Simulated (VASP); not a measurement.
A cell of Mo (bcc) near equilibrium:

```
CELL_PARAMETERS angstrom
     -1.58000     1.58000     1.58000
      1.58000    -1.58000     1.58000
      1.58000     1.58000    -1.58000
ATOMIC_POSITIONS crystal
  Mo 0.00000 0.00000 0.00000
```

Level of theory: PBE GGA, VASP's PBE PAW potentials (set 64) (plane waves; VASP).

```json
[
 {"run": "as it is", "ΔE (meV/atom)": "0.0", "σxx": "0.50", "σyy": "0.50", "σzz": "0.50", "largest shear component, with its sign (GPa)": "0.00", "largest force (eV/Å)": "0.000"},
 {"run": "after one change", "ΔE (meV/atom)": "32.6", "σxx": "-5.02", "σyy": "-5.02", "σzz": "-15.96", "largest shear component, with its sign (GPa)": "0.00", "largest force (eV/Å)": "0.000"}
]
```
Stress is in GPa, positive when the cell is compressed.

**Question.** Name the change that produced these shifts.
(A) uniaxial strain of -1.5 % along y
(B) uniaxial strain of -2.0 % along y
(C) isotropic strain of -1.5 %
(D) uniaxial strain of +4.0 % along z

**Answer.** D, uniaxial strain of +4.0 % along z

The compound is Mo in the bcc structure.
